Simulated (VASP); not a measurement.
**SiO2 (space group Fd-3m): computed properties**

These are PBEsol GGA, VASP's PBE PAW potentials (set 64) (plane waves; VASP) values and carry that method's errors.

```
Quantity                                                                                                             Result
---------------------------------------------  ----------------------------------------------------------------------------
space group                                                                                                     Fd-3m (227)
cell                                           a = 7.4365 Å, b = 7.4365 Å, c = 7.4365 Å, α = 90.00°, β = 90.00°, γ = 90.00°
volume per atom                                                                                               17.14 Å³/atom
band gap (over mesh and band path)                                                                                  5.47 eV
smallest direct gap (over mesh and band path)                                                                       5.48 eV
band-edge character                                                                                        indirect, L to Γ
density                                                                                                          1.94 g/cm³
mean ε∞ (DFPT)                                                                                                         2.08
mean ε∞ (independent particles)                                                                                        2.13
mean static ε                                                                                                          3.80
optical Γ-point spectrum                                       83i (×3), 341 (×2), 408 (×3), 746 (×3), 1121 (×3), 1189 cm⁻¹
```

```xyz
6
Lattice="0.0000 3.7183 3.7183 3.7183 0.0000 3.7183 3.7183 3.7183 0.0000" Properties=species:S:1:pos:R:3 pbc="T T T"
Si     1.8591     1.8591     1.8591
Si     0.0000     0.0000     0.0000
O      2.7887     2.7887     0.9296
O      2.7887     0.9296     2.7887
O      0.9296     0.9296     0.9296
O      0.9296     2.7887     2.7887
```

The structure comes from a computed database's SiO2 entry (Fd-3m); how it stands against other phases isn't given here. It was relaxed first. Symmetry was kept, so distortions that lower it aren't found.
